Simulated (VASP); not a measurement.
Given:

```
HSi64
1.0
   10.93707     0.00000     0.00000
    0.00000    10.93707     0.00000
    0.00000     0.00000    10.93707
Si H
64 1
Direct
  0.50000   0.00000   0.00000
  0.62500   0.12500   0.12500
  0.75000   0.25000   0.00000
  0.87500   0.37500   0.12500
  0.75000   0.00000   0.25000
  0.87500   0.12500   0.37500
  0.00000   0.00000   0.00000
  0.12500   0.12500   0.12500
  0.25000   0.25000   0.00000
  0.37751   0.37545   0.12185
  0.50000   0.50000   0.00000
  0.62500   0.62500   0.12500
  0.75000   0.75000   0.00000
  0.87500   0.87500   0.12500
  0.25000   0.00000   0.25000
  0.37813   0.12597   0.37459
  0.50186   0.25453   0.25126
  0.62057   0.37168   0.37634
  0.75000   0.50000   0.25000
  0.87500   0.62500   0.37500
  0.50000   0.00000   0.50000
  0.62500   0.12500   0.62500
  0.75000   0.25000   0.50000
  0.87500   0.37500   0.62500
  0.75000   0.00000   0.75000
  0.87500   0.12500   0.87500
  0.00000   0.50000   0.00000
  0.12500   0.62500   0.12500
  0.25000   0.75000   0.00000
  0.37500   0.87500   0.12500
  0.00000   0.25000   0.25000
  0.12562   0.37510   0.37506
  0.24963   0.50040   0.25071
  0.37072   0.62222   0.37282
  0.50000   0.75000   0.25000
  0.62500   0.87500   0.37500
  0.00000   0.00000   0.50000
  0.12500   0.12500   0.62500
  0.24560   0.24642   0.49766
  0.37826   0.37049   0.62154
  0.49807   0.50037   0.49645
  0.62500   0.62500   0.62500
  0.75000   0.75000   0.50000
  0.87500   0.87500   0.62500
  0.25000   0.00000   0.75000
  0.37500   0.12500   0.87500
  0.50000   0.25000   0.75000
  0.62500   0.37500   0.87500
  0.75000   0.50000   0.75000
  0.87500   0.62500   0.87500
  0.00000   0.75000   0.25000
  0.12500   0.87500   0.37500
  0.00000   0.50000   0.50000
  0.12500   0.62500   0.62500
  0.25000   0.75000   0.50000
  0.37500   0.87500   0.62500
  0.00000   0.25000   0.75000
  0.12500   0.37500   0.87500
  0.25000   0.50000   0.75000
  0.37500   0.62500   0.87500
  0.50000   0.75000   0.75000
  0.62500   0.87500   0.87500
  0.00000   0.75000   0.75000
  0.12500   0.87500   0.87500
  0.37300   0.37334   0.37745
```
Cell charge +2.

The numbers are results of PBE GGA, VASP's PBE PAW potentials (set 64) (plane waves; VASP), not measurements. Numerical set-up: PREC = Normal, LREAL = Auto, ISYM = 0, NELECT = 255.0, EDIFF = 1E-5, 400 eV cut-off, 1×1×1 Γ-centred mesh, Gaussian smearing of 0.050 eV, potentials Si H. Starting moments (MAGMOM): 65*0.0154. The cell's moment is fixed (NUPDOWN = 1).

The cell is charged, with a uniform compensating background. The supercell is sampled at Γ alone, which is coarse: total energies, pressure and levels can be off, energies of defects by several tenths of an eV.

Q: The ions are relaxed. Predict the relaxed structure.

A: 
```
HSi64
1.0
   10.93707     0.00000     0.00000
    0.00000    10.93707     0.00000
    0.00000     0.00000    10.93707
Si H
64 1
Direct
  0.49954   0.00322   0.00281
  0.61974   0.13019   0.13004
  0.74668   0.25026   0.00272
  0.87654   0.37439   0.12290
  0.74654   0.00299   0.24999
  0.87634   0.12301   0.37426
  0.99924   0.00026   0.00025
  0.12520   0.12451   0.12489
  0.24893   0.24817   0.99720
  0.37225   0.37737   0.11710
  0.50113   0.50091   0.99727
  0.62525   0.62443   0.12486
  0.74954   0.75021   0.00021
  0.87339   0.87634   0.12419
  0.24897   0.99678   0.24815
  0.37230   0.11642   0.37756
  0.47504   0.27491   0.27519
  0.63351   0.37758   0.37784
  0.75304   0.50087   0.24832
  0.87666   0.62452   0.37474
  0.50128   0.99696   0.50104
  0.62516   0.12471   0.62471
  0.75298   0.24831   0.50100
  0.87664   0.37468   0.62468
  0.74952   0.00011   0.75019
  0.87345   0.12400   0.87636
  0.00048   0.50065   0.99905
  0.12346   0.62636   0.12479
  0.24892   0.74943   0.99894
  0.37544   0.87329   0.12277
  0.99947   0.25008   0.24987
  0.12744   0.37335   0.37323
  0.24932   0.50026   0.24816
  0.37666   0.62209   0.37292
  0.49972   0.75024   0.24972
  0.62647   0.87353   0.37435
  0.00052   0.99940   0.50032
  0.12361   0.12505   0.62602
  0.24966   0.24846   0.49971
  0.37688   0.37299   0.62199
  0.50139   0.50026   0.49990
  0.62496   0.62630   0.62624
  0.75027   0.74956   0.50028
  0.87558   0.87434   0.62419
  0.24894   0.99936   0.74895
  0.37522   0.12303   0.87330
  0.49973   0.25005   0.75024
  0.62650   0.37457   0.87361
  0.75033   0.50062   0.74937
  0.87554   0.62442   0.87426
  0.99739   0.75267   0.25032
  0.12571   0.87316   0.37480
  0.00119   0.49924   0.49917
  0.12584   0.62397   0.62431
  0.25073   0.74813   0.49894
  0.37503   0.87299   0.62443
  0.99748   0.25040   0.75252
  0.12577   0.37455   0.87351
  0.25074   0.49883   0.74828
  0.37491   0.62410   0.87340
  0.49917   0.75230   0.75257
  0.62570   0.87620   0.87647
  0.99972   0.75013   0.74986
  0.12532   0.87449   0.87421
  0.38892   0.36102   0.36230
```
Cell charge +2. The cell ends with 1.00 μB, on the first 30 sites 0.01 0.01 0.01 0.01 0.01 0.01 0.01 0.01 0.01 0.01 0.01 0.01 0.01 0.01 0.01 0.01 0.01 0.01 0.01 0.01 0.01 0.01 0.01 0.01 0.01 0.01 0.01 0.01 0.01 0.01 μB.

Q: How much energy does the relaxation gain?

A: The energy (σ→0) changes by -6.5 meV/atom, in 46 ionic steps.

The cell is a supercell with a defect, built from Si (diamond): H_i, charge +2.
